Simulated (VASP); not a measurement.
Consider the following.

```
CELL_PARAMETERS angstrom
      0.00000     2.42744     2.42744
      2.42744     0.00000     2.42744
      2.42744     2.42744     0.00000
ATOMIC_POSITIONS crystal
  Eu 0.00000 0.00000 0.00000
  O  0.50000 0.50000 0.50000
```

Computed with optB88-vdW, VASP's PBE PAW potentials (set 64) (plane waves; VASP 6.6.1). Run with 520 eV cut-off, 9×9×9 Γ-centred mesh, Gaussian smearing of 0.050 eV, potentials Eu_2 O.

The 4f electrons are frozen in the core of the lanthanide potential, so 4f levels, which can set the real gap, and their magnetism are missing.

Give the stress tensor in GPa (positive for a compressed cell).

```
8.59  0.00  0.00
0.00  8.59  0.00
0.00  0.00  8.59
```
The pressure is its mean diagonal, 8.59 GPa.

The compound is EuO in the rock salt structure. This cell is one point of a volume scan, at 0.94 of the reference volume.
